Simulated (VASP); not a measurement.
VASP runs on PtCl2 (space group Pnnm) share one base input (LDA (Ceperley-Alder, Perdew-Zunger), plane waves, VASP's LDA PAW potentials (set 64)) and change the settings named in each case.

KPOINTS:
```
K-points
0
gamma
  6 2 7
```

**POSCAR**
```
PtCl2
1
    3.7622800000     0.0000000000     0.0000000000
    0.0000000000    11.2088000000     0.0000000000
    0.0000000000     0.0000000000     3.4315700000
Pt Cl
2 4
Direct
  0.0000000000   0.0000000000   0.5000000000
  0.5000000000   0.5000000000   0.0000000000
  0.8889000000   0.8666500000   0.0000000000
  0.1111000000   0.1333500000   0.0000000000
  0.3889000000   0.6333500000   0.5000000000
  0.6111000000   0.3666500000   0.5000000000
```

INCAR:
```
SYSTEM  =  PtCl2
PREC  =  Accurate; ENCUT  =  300; LREAL  =  .FALSE.
LASPH  =  .TRUE.
EDIFF  =  1E-6; NELM  =  100; ALGO  =  Normal
LMAXMIX  =  6
ISMEAR  =  -1; SIGMA  =  0.02
ISIF  =  2
LWAVE  =  .FALSE.; LCHARG  =  .FALSE.
```

POTCAR, in this order: Pt Cl (LDA.64 set). Program: vasp_std.

```
change                                                                                                                                                              E(σ→0) (eV/atom)  pressure (GPa)
------------------------------------------------------------------------------------------------------------------------------------------------------------------  ----------------  --------------
base run                                                                                                                                                                     -4.2928           -4.55
GGA = PS, POTCAR Pt Cl (PBE.64 set)                                                                                                                                          -3.9554             ___
GGA_COMPAT = .FALSE., LNONCOLLINEAR = .TRUE., LSORBIT = .TRUE., MAGMOM = 0.0 0.0 0.0 0.0 0.0 0.0 0.0 0.0 0.0 0.0 0.0 0.0 0.0 0.0 0.0 0.0 0.0 0.0, program vasp_ncl           -4.4177             ___
KPOINTS 1×1×1 Γ-centred mesh                                                                                                                                                 -3.8612           -3.14
```

Task: Fill in the missing entries.

Result: 
- GGA = PS, POTCAR Pt Cl (PBE.64 set), pressure (GPa): -2.36
- GGA_COMPAT = .FALSE., LNONCOLLINEAR = .TRUE., LSORBIT = .TRUE., MAGMOM = 0.0 0.0 0.0 0.0 0.0 0.0 0.0 0.0 0.0 0.0 0.0 0.0 0.0 0.0 0.0 0.0 0.0 0.0, program vasp_ncl, pressure (GPa): -4.14

Energies of different potentials or functionals have different zeros.  Unless said otherwise, spin-orbit coupling is left out, though it shifts the bands of the heavy elements here. At 300 eV the pressure can carry a Pulay error.

Left out are runs that ran out of time, are held back, or changed the cell or the kind of run, fixed moments of cells without a moment, rows past the twelfth, gaps on odd meshes, pressures of charged cells and columns that move by less than the noise.

The structure comes from a computed database's PtCl2 entry; how it stands against other phases isn't given here. The cell was not relaxed at this level.
